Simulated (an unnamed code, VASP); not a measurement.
**TiSeS in two plane-wave programs**

Aim: how closely do two programs agree when they are given the same cell, functional and k mesh? The cell is taken from a series of runs on this material, whose earlier steps may have relaxed, scaled, displaced or heated it; both programs get it as it stands.

Method: plane waves, with VASP 6.6.1 beside it; PBEsol, in the unnamed code.

### Step 1. The starting structure

The cell holds 3 atoms: 1 Ti, 1 S and 1 Se. Cell: a = 3.580 Å, b = 3.580 Å, c = 30.000 Å, α = 90.0°, β = 90.0°, γ = 120.0°. Vacuum lies along c.

As a file:

```
Ti S Se
1.0
     3.58044    0.00000    0.00000
    -1.79022    3.10075    0.00000
     0.00000    0.00000   30.00000
Ti S Se
1 1 1
Cartesian
  0.0000 0.0000 10.0670
  0.0000 2.0672 11.3240
  1.7902 1.0336 8.5091
```

### Step 2. VASP: zone-centre phonons, PBEsol

Second derivatives magnify differences that forces hide, and they need a tight electronic threshold.

Lines of VASP's logs that name or quote its potential files are left out.

File INCAR:

```
SYSTEM = TiSeS
PREC = Accurate
ENCUT = 500
EDIFF = 1E-08
NELM = 120
ISMEAR = 1
SIGMA = 0.2
LREAL = .FALSE.
ALGO = Normal
GGA = PS
NBANDS = 18
LASPH = .TRUE.
LORBIT = 11
LWAVE = .FALSE.
LCHARG = .FALSE.
ISIF = 2
IBRION = 8
GGA_COMPAT = .FALSE.
NELMDL = -8
KPAR = 2
```

File POSCAR:

```
TiSeS
1.0
    3.5804426503      0.0000000000      0.0000000000
   -1.7902213252      3.1007542919      0.0000000000
    0.0000000000      0.0000000000     30.0000000000
Ti S Se
1 1 1
Direct
    0.0000000000      0.0000000000      0.3355664208
    0.3333333333      0.6666666667      0.3774651498
    0.6666666667      0.3333333333      0.2836350960
```

File KPOINTS:

```
Automatic mesh
0
Gamma
15 15 1
0 0 0
```

The projector-augmented-wave data sets are Ti_sv, S and Se (PBE family, release 64).

Launch:

```bash
mpirun -np 2 vasp_std
```

Numbers of over 12 decimals in the logs are rounded to 6 here.

The program printed:

```text
[banner, memory and clock lines left out]
running    2 mpi-ranks, on    1 nodes
 distrk:  each k-point on    1 cores,    2 groups
 distr:  one band on    1 cores,    1 groups

 POSCAR found type information on POSCAR TiS Se
 POSCAR found :  3 types and       3 ions
|                                                                             |
|               ----> ADVICE to this user running VASP <----                  |
|                                                                             |
|     You enforced a specific xc type in the INCAR file but a different       |
|     [... a line on the potential file left out ...]
|     I HOPE YOU KNOW WHAT YOU ARE DOING!                                     |
|                                                                             |

 LDA part: xc-table for (Slater+PW92), standard interpolation
 POSCAR, INCAR and KPOINTS ok, starting setup
 FFT: planning ... GRIDC
 FFT: planning ... GRID_SOFT
 FFT: planning ... GRID
 WAVECAR not read
 entering main loop
       N       E                     dE             d eps       ncg     rms          rms(c)
DAV:   1     0.169979488988E+03    0.16998E+03   -0.10278E+04  1188   0.957E+02
DAV:   2     0.318223454278E+01   -0.16680E+03   -0.16282E+03  1294   0.235E+02
DAV:   3    -0.227228565058E+02   -0.25905E+02   -0.25827E+02  1686   0.860E+01
DAV:   4    -0.238083783153E+02   -0.10855E+01   -0.10835E+01  1352   0.178E+01
DAV:   5    -0.238992706476E+02   -0.90892E-01   -0.90876E-01  1524   0.388E+00
DAV:   7    -0.239000333538E+02   -0.25610E-04   -0.25610E-04  1522   0.754E-02
DAV:   8    -0.239000335948E+02   -0.24098E-06   -0.24090E-06  1408   0.832E-03    0.133E+01
DAV:   9    -0.214389105832E+02    0.24611E+01   -0.33917E+01  1300   0.459E+01    0.116E+01
DAV:  10    -0.207306143187E+02    0.70830E+00   -0.26992E+01  1336   0.356E+01    0.601E+00
DAV:  11    -0.201856018115E+02    0.54501E+00   -0.46353E+00  1050   0.171E+01    0.238E+00
DAV:  12    -0.201384369030E+02    0.47165E-01   -0.25085E-01  1094   0.406E+00    0.101E+00
DAV:  13    -0.201285874505E+02    0.98495E-02   -0.43585E-02  1178   0.142E+00    0.443E-01
DAV:  14    -0.201287495922E+02   -0.16214E-03   -0.44863E-03  1202   0.527E-01    0.328E-01
DAV:  15    -0.201269727086E+02    0.17769E-02   -0.11620E-02  1312   0.739E-01    0.559E-02
[...]
DAV:  26    -0.201275457025E+02   -0.60161E-05   -0.32859E-07  1188   0.327E-03    0.343E-04
DAV:  27    -0.201275478940E+02   -0.21914E-05   -0.39190E-08  1140   0.658E-04    0.181E-04
DAV:  28    -0.201275498194E+02   -0.19255E-05   -0.39531E-08  1036   0.475E-04    0.146E-04
DAV:  29    -0.201275503959E+02   -0.57649E-06   -0.60601E-09  1000   0.301E-04    0.786E-05
DAV:  30    -0.201275506039E+02   -0.20797E-06   -0.80650E-10   878   0.152E-04    0.304E-05
DAV:  31    -0.201275506782E+02   -0.74353E-07    0.65122E-11   754   0.111E-04    0.489E-05
DAV:  32    -0.201275507017E+02   -0.23428E-07    0.10279E-10   650   0.151E-04    0.215E-05
DAV:  33    -0.201275507040E+02   -0.23833E-08    0.53520E-10   640   0.440E-05
   1 F= -.20127551E+02 E0= -.20129495E+02  d E =0.583352E-02
 Linear response reoptimize wavefunctions to high precision
DAV:   1    -0.201275507068E+02   -0.27371E-08    0.54820E-10   720   0.212E-05
DAV:   2    -0.201275507068E+02   -0.12733E-10    0.56866E-10   644   0.758E-06
 Linear response DOF=           6
 Linear response progress:
  Degree of freedom:   1/  6
       N       E                     dE             d eps       ncg     rms          rms(c)
RMM:   1    -0.714274993577E+00   -0.71427E+00    0.13607E+01  4070   0.135E+02
RMM:   2    -0.689540019075E+00    0.24735E-01   -0.34102E-01  7140   0.470E+00    0.238E-01
RMM:   3    -0.686386098534E+00    0.31539E-02   -0.23425E-02  8182   0.101E+00    0.124E-01
RMM:   4    -0.686195958772E+00    0.19014E-03   -0.15485E-02  9766   0.507E-01    0.351E-02
[...]
RMM:  16    -0.798697379827E+00   -0.63250E-07   -0.99883E-07  2392   0.149E-03    0.264E-05
RMM:  17    -0.798697358135E+00    0.21692E-07   -0.13656E-08  2421   0.125E-03    0.313E-05
RMM:  18    -0.798697296364E+00    0.61772E-07    0.19428E-07  2464   0.106E-03    0.179E-05
RMM:  19    -0.798697705512E+00   -0.40915E-06    0.40109E-07  2366   0.928E-04    0.163E-05
RMM:  20    -0.798697528053E+00    0.17746E-06    0.62161E-07  2523   0.806E-04    0.125E-05
RMM:  21    -0.798697541542E+00   -0.13488E-07    0.21112E-07  2613   0.709E-04    0.314E-05
RMM:  22    -0.798697419871E+00    0.12167E-06    0.45113E-07  2404   0.634E-04    0.464E-05
RMM:  23    -0.798697389638E+00    0.30233E-07    0.34550E-07  2409   0.571E-04    0.545E-05
RMM:  24    -0.798697426406E+00   -0.36768E-07    0.54781E-07  2543   0.513E-04    0.652E-05
RMM:  25    -0.798697421148E+00    0.52583E-08    0.48844E-07  2577   0.463E-04    0.741E-05
RMM:  26    -0.798697427106E+00   -0.59583E-08    0.57664E-07  2417   0.420E-04    0.850E-05
RMM:  27    -0.798697425320E+00    0.17858E-08    0.52330E-07  2310   0.383E-04    0.915E-05
RMM:  28    -0.798697424202E+00    0.11183E-08    0.59947E-07  2327   0.348E-04    0.992E-05
RMM:  29    -0.798697427873E+00   -0.36708E-08    0.46469E-07  1981   0.318E-04    0.107E-04
RMM:  30    -0.798697424559E+00    0.33134E-08    0.52398E-07  2324   0.293E-04    0.111E-04
[...]
first order change of Fermi-energy   0.33245E-03
 force on displaced ion       2 direction 1 :  -4.307   0.001   0.001
 Linear response progress:
  Degree of freedom:   4/  6
       N       E                     dE             d eps       ncg     rms          rms(c)
RMM:   1    -0.159518932516E+00   -0.15952E+00   -0.14581E-01  2392   0.193E+00
RMM:   2    -0.143206927542E+00    0.16312E-01   -0.11813E-02  1916   0.578E-01    0.172E-01
RMM:   3    -0.143520143509E+00   -0.31322E-03   -0.17863E-03  1809   0.320E-01    0.166E-01
RMM:   4    -0.143338127466E+00    0.18202E-03   -0.58384E-04  1822   0.219E-01    0.628E-02
RMM:   5    -0.143457899792E+00   -0.11977E-03   -0.26345E-04  2007   0.933E-02    0.340E-02
RMM:   6    -0.143495757368E+00   -0.37858E-04   -0.81814E-05  2170   0.538E-02    0.148E-02
RMM:   7    -0.143460962067E+00    0.34795E-04   -0.24437E-05  2388   0.261E-02    0.684E-03
RMM:   8    -0.143448822522E+00    0.12140E-04   -0.60077E-06  2319   0.130E-02    0.211E-03
RMM:   9    -0.143457021964E+00   -0.81994E-05   -0.63566E-06  2466   0.613E-03    0.148E-03
RMM:  10    -0.143453981133E+00    0.30408E-05    0.49647E-06  2333   0.346E-03    0.377E-04
RMM:  11    -0.143452919253E+00    0.10619E-05   -0.14506E-06  2480   0.171E-03    0.153E-04
RMM:  12    -0.143451071550E+00    0.18477E-05    0.69405E-07  2387   0.978E-04    0.151E-04
RMM:  13    -0.143450877643E+00    0.19391E-06   -0.69233E-07  2381   0.578E-04    0.769E-05
RMM:  14    -0.143450059918E+00    0.81772E-06    0.93838E-07  2217   0.463E-04    0.557E-05
RMM:  15    -0.143450054864E+00    0.50539E-08    0.13533E-06  2409   0.284E-04    0.466E-05
RMM:  16    -0.143449944637E+00    0.11023E-06    0.34333E-07  2428   0.182E-04    0.112E-05
RMM:  17    -0.143449932882E+00    0.11756E-07    0.26943E-07  2422   0.127E-04    0.112E-05
RMM:  18    -0.143449925246E+00    0.76358E-08    0.25514E-07  2417   0.953E-05    0.528E-06
RMM:  19    -0.143449909255E+00    0.15991E-07    0.11787E-07  2484   0.703E-05    0.248E-06
RMM:  20    -0.143449913106E+00   -0.38506E-08    0.13725E-07  2461   0.545E-05    0.192E-06
RMM:  21    -0.143449910849E+00    0.22567E-08    0.21720E-07  2363   0.492E-05    0.769E-07
RMM:  22    -0.143449907073E+00    0.37765E-08    0.10009E-07  2392   0.448E-05    0.686E-07
RMM:  23    -0.143449905179E+00    0.18936E-08   -0.23120E-08  2424   0.417E-05    0.527E-07
 first order change of Fermi-energy  -0.14683E+01
 force on displaced ion       2 direction 3 :  -0.000   0.000  -7.804
 Linear response progress:
  Degree of freedom:   5/  6
       N       E                     dE             d eps       ncg     rms          rms(c)
RMM:   1    -0.816472361200E-01   -0.81647E-01   -0.17155E-02 10021   0.136E+00
RMM:   2    -0.759692636239E-01    0.56780E-02   -0.51998E-03  7809   0.369E-01    0.731E-02
RMM:   3    -0.763081496403E-01   -0.33889E-03   -0.13252E-03  9317   0.134E-01    0.433E-02
RMM:   4    -0.767172456049E-01   -0.40910E-03   -0.28920E-04  9048   0.785E-02    0.821E-03
RMM:   5    -0.766929881702E-01    0.24257E-04   -0.90843E-05 10017   0.355E-02    0.512E-03
RMM:   6    -0.766965976036E-01   -0.36094E-05   -0.16336E-05  9904   0.159E-02    0.285E-03
RMM:   7    -0.767007424378E-01   -0.41448E-05   -0.96474E-07  9525   0.891E-03    0.241E-03
RMM:   8    -0.767035075927E-01   -0.27652E-05   -0.20349E-06  9563   0.493E-03    0.704E-04
RMM:   9    -0.767050333848E-01   -0.15258E-05    0.60581E-07 10721   0.254E-03    0.229E-04
RMM:  10    -0.767056421228E-01   -0.60874E-06    0.15891E-07 10964   0.117E-03    0.105E-04
RMM:  11    -0.767059963187E-01   -0.35420E-06    0.17970E-07 10940   0.630E-04    0.292E-05
RMM:  12    -0.767059209320E-01    0.75387E-07   -0.11843E-08 10904   0.353E-04    0.212E-05
RMM:  13    -0.767059618108E-01   -0.40879E-07   -0.66031E-08 10832   0.212E-04    0.671E-06
RMM:  14    -0.767059470845E-01    0.14726E-07   -0.32886E-08 10955   0.129E-04    0.524E-06
RMM:  15    -0.767059607384E-01   -0.13654E-07   -0.13785E-08 10984   0.858E-05    0.322E-06
RMM:  16    -0.767059739458E-01   -0.13207E-07    0.12516E-08 10954   0.609E-05    0.262E-06
RMM:  17    -0.767059620802E-01    0.11866E-07   -0.20832E-08 10837   0.475E-05    0.212E-06
RMM:  18    -0.767059670913E-01   -0.50111E-08    0.28269E-09 10788   0.395E-05    0.107E-06
 first order change of Fermi-energy   0.40505E-03
 force on displaced ion       3 direction 1 :  -2.603  -0.000  -0.001
 Linear response progress:
  Degree of freedom:   6/  6
       N       E                     dE             d eps       ncg     rms          rms(c)
RMM:   1    -0.126790738148E+00   -0.12679E+00   -0.32357E-03  2365   0.145E+00
RMM:   2    -0.120509315758E+00    0.62814E-02   -0.50028E-03  1960   0.361E-01    0.990E-02
RMM:   3    -0.120705751659E+00   -0.19644E-03   -0.83651E-04  2058   0.139E-01    0.757E-02
RMM:   4    -0.120850557146E+00   -0.14481E-03   -0.36491E-04  2058   0.128E-01    0.589E-02
RMM:   5    -0.120898452843E+00   -0.47896E-04   -0.11074E-04  1991   0.682E-02    0.146E-02
RMM:   6    -0.120886240477E+00    0.12212E-04   -0.43363E-05  2406   0.334E-02    0.839E-03
RMM:   7    -0.120875246219E+00    0.10994E-04   -0.97772E-06  2359   0.170E-02    0.289E-03
RMM:   8    -0.120879966453E+00   -0.47202E-05   -0.58424E-06  2482   0.767E-03    0.255E-03
RMM:   9    -0.120880007581E+00   -0.41128E-07   -0.31514E-06  2426   0.412E-03    0.167E-03
RMM:  10    -0.120881745429E+00   -0.17378E-05   -0.68968E-07  2245   0.323E-03    0.737E-04
RMM:  11    -0.120881010827E+00    0.73460E-06    0.20348E-07  2280   0.163E-03    0.202E-04
RMM:  12    -0.120881044222E+00   -0.33394E-07   -0.98776E-07  2347   0.867E-04    0.102E-04
RMM:  13    -0.120881168628E+00   -0.12441E-06   -0.61760E-07  2485   0.474E-04    0.523E-05
RMM:  14    -0.120881244985E+00   -0.76358E-07   -0.17158E-07  2486   0.260E-04    0.284E-05
RMM:  15    -0.120881454162E+00   -0.20918E-06   -0.18833E-07  2201   0.216E-04    0.315E-05
RMM:  16    -0.120881491563E+00   -0.37401E-07   -0.27988E-08  2348   0.127E-04    0.793E-06
RMM:  17    -0.120881547200E+00   -0.55637E-07   -0.94283E-08  2482   0.821E-05    0.493E-06
RMM:  18    -0.120881560370E+00   -0.13170E-07   -0.71462E-08  2414   0.617E-05    0.636E-06
RMM:  19    -0.120881582501E+00   -0.22131E-07   -0.90180E-08  2365   0.515E-05    0.751E-06
RMM:  20    -0.120881585816E+00   -0.33157E-08   -0.67048E-09  2461   0.425E-05    0.345E-06
 first order change of Fermi-energy  -0.17789E+00
 force on displaced ion       3 direction 3 :   0.000  -0.000  -8.319
 Linear response finished
```

Parts of OUTCAR (step 2):

```text
ion  position               nearest neighbor table
   1  0.000  0.000  0.336-   2 2.42   2 2.42   2 2.42   3 2.59   3 2.59   3 2.59
   2  0.333  0.667  0.377-   1 2.42   1 2.42   1 2.42
   3  0.667  0.333  0.284-   1 2.59   1 2.59   1 2.59

  LATTYP: Found a hexagonal cell.
 ALAT       =     3.5804426503
 C/A-ratio  =     8.3788522622

 Subroutine GETGRP returns: Found  6 space group operations
 (whereof  6 operations were pure point group operations)

The static configuration has the point symmetry C_3v.

 Found     27 irreducible k-points:

   k-points           NKPTS =     27   k-points in BZ     NKDIM =     27   number of bands    NBANDS=     18

   dimension x,y,z NGX =    28 NGY =   28 NGZ =  224
   dimension x,y,z NGXF=    56 NGYF=   56 NGZF=  448

   ENCUT  =  500.0 eV  36.75 Ry    6.06 a.u.   6.53  6.53 54.70*2*pi/ulx,y,z

   NELECT =      24.0000    total number of electrons

 k-points in reciprocal lattice and weights: Automatic mesh
   0.00000000  0.00000000  0.00000000       0.004
   0.06666667  0.00000000  0.00000000       0.027
   0.13333333  0.00000000  0.00000000       0.027
   0.20000000  0.00000000  0.00000000       0.027
   0.26666667  0.00000000  0.00000000       0.027
   0.33333333  0.00000000  0.00000000       0.027
   0.40000000  0.00000000  0.00000000       0.027
   0.46666667  0.00000000  0.00000000       0.027
   0.06666667  0.06666667  0.00000000       0.027
[...]
0.33333333  0.26666667  0.00000000       0.053
   0.33333333  0.33333333  0.00000000       0.009

 average (electrostatic) potential at core
       1 -85.3023       2 -94.9395       3 -61.2270

  Total       -2.4563203     -2.4563203      0.0389396      0.0000000      0.0000000     -0.0000000
  in kB      -11.8159938    -11.8159938      0.1873167      0.0000000      0.0000000     -0.0000000
  external PRESSURE =      -7.8148903 kB  Pullay stress =       0.0000000 kB

  energy-cutoff  :      500.00
  volume of cell :      333.06
      direct lattice vectors                 reciprocal lattice vectors
     3.580442650  0.000000000  0.000000000     0.279295075  0.161251087  0.000000000
    -1.790221325  3.100754292  0.000000000     0.000000000  0.322502174  0.000000000
     0.000000000  0.000000000 30.000000000     0.000000000  0.000000000  0.033333333

 POSITION                                       TOTAL-FORCE (eV/Angst)
 -----------------------------------------------------------------------------------
      0.00000      0.00000     10.06699        -0.000000     -0.000000      0.004864
     -0.00000      2.06717     11.32395         0.000000      0.000000      0.018503
      1.79022      1.03358      8.50905         0.000000      0.000000     -0.023367
 -----------------------------------------------------------------------------------
    total drift:                                0.000000      0.000000     -0.000167

 Eigenvectors and eigenvalues of the dynamical matrix
 ----------------------------------------------------

   1 f  =    9.811144 THz    61.645236 2PiTHz  327.264537 cm-1    40.575613 meV
             X         Y         Z           dx          dy          dz
      0.000000  0.000000 10.066993     0.000000   -0.000000    0.737635
     -0.000000  2.067170 11.323954    -0.000000    0.000000   -0.656933
      1.790221  1.033585  8.509053     0.000000   -0.000000   -0.155992

   2 f  =    6.992693 THz    43.936389 2PiTHz  233.251147 cm-1    28.919443 meV
             X         Y         Z           dx          dy          dz
      0.000000  0.000000 10.066993     0.000000    0.000000   -0.393058
     -0.000000  2.067170 11.323954    -0.000000   -0.000000   -0.605637
      1.790221  1.033585  8.509053     0.000000    0.000000    0.691888

   3 f  =    6.418732 THz    40.330085 2PiTHz  214.105868 cm-1    26.545733 meV
             X         Y         Z           dx          dy          dz
      0.000000  0.000000 10.066993    -0.295162    0.117122   -0.000000
     -0.000000  2.067170 11.323954     0.829452   -0.329131   -0.000000
      1.790221  1.033585  8.509053    -0.298084    0.118282   -0.000000

   4 f  =    6.418732 THz    40.330085 2PiTHz  214.105868 cm-1    26.545733 meV
             X         Y         Z           dx          dy          dz
      0.000000  0.000000 10.066993    -0.117122   -0.295162   -0.000000
     -0.000000  2.067170 11.323954     0.329131    0.829452   -0.000000
      1.790221  1.033585  8.509053    -0.118282   -0.298084   -0.000000

   5 f  =    3.073521 THz    19.311504 2PiTHz  102.521637 cm-1    12.711057 meV
             X         Y         Z           dx          dy          dz
      0.000000  0.000000 10.066993    -0.716115    0.284156    0.000000
     -0.000000  2.067170 11.323954    -0.042420    0.016832    0.000000
      1.790221  1.033585  8.509053     0.591055   -0.234532    0.000000

   6 f  =    3.073521 THz    19.311504 2PiTHz  102.521637 cm-1    12.711057 meV
             X         Y         Z           dx          dy          dz
      0.000000  0.000000 10.066993    -0.284156   -0.716115   -0.000000
     -0.000000  2.067170 11.323954    -0.016832   -0.042420   -0.000000
      1.790221  1.033585  8.509053     0.234532    0.591055   -0.000000

   7 f/i=    0.001728 THz     0.010859 2PiTHz    0.057650 cm-1     0.007148 meV
             X         Y         Z           dx          dy          dz
      0.000000  0.000000 10.066993     0.000000    0.000000   -0.548998
     -0.000000  2.067170 11.323954     0.000000    0.000000   -0.449048
      1.790221  1.033585  8.509053     0.000000    0.000000   -0.704952

   8 f/i=    0.015202 THz     0.095517 2PiTHz    0.507084 cm-1     0.062870 meV
             X         Y         Z           dx          dy          dz
      0.000000  0.000000 10.066993     0.184371    0.521156    0.000000
     -0.000000  2.067170 11.323954     0.149749    0.423291    0.000000
      1.790221  1.033585  8.509053     0.234129    0.661806    0.000000

   9 f/i=    0.015202 THz     0.095517 2PiTHz    0.507084 cm-1     0.062870 meV
             X         Y         Z           dx          dy          dz
      0.000000  0.000000 10.066993    -0.521156    0.184371    0.000000
     -0.000000  2.067170 11.323954    -0.423291    0.149749    0.000000
      1.790221  1.033585  8.509053    -0.661806    0.234129    0.000000

 ELASTIC MODULI CONTR FROM IONIC RELAXATION (kBar)
 Direction    XX          YY          ZZ          XY          YZ          ZX
 --------------------------------------------------------------------------------
 XX         -75.4920    -57.3232   -111.9231      0.0000     29.8854     -0.0000
 YY         -57.3232    -75.4920   -111.9231      0.0000    -29.8854      0.0000
 ZZ        -111.9231   -111.9231   -196.8749      0.0000     -0.0000      0.0000
 XY           0.0000      0.0000      0.0000     -9.0844      0.0000     27.5061
 YZ          29.8854    -29.8854     -0.0000      0.0000   -118.9295      0.0000
 ZX          -0.0000      0.0000      0.0000     27.5061      0.0000    -92.7306
 --------------------------------------------------------------------------------
```

This run has no spin polarisation, so a moment on Ti, if there is one, isn't seen. The gap is under twice the smearing width, so the edge states are partly filled and the run can't tell a small gap from a semimetal. Methfessel-Paxton smearing is not meant for a cell with a gap.

(Part 1 of 2 ends here.)

[Lines on the potential files, build, host, timing and source positions are cut from VASP's logs without a mark.]

[Logs are printed without paths, hosts, clocks, repeated set-up lines and the standing remarks that a program may print on its own settings, such as how far it seeks lower states.]

[Hosts, paths, dates, database ids (printed as entryN), source tags and the programs' standing remarks are cut or masked in the printed files.]

[VASP runs that did not converge can be left out without a line of their own.]
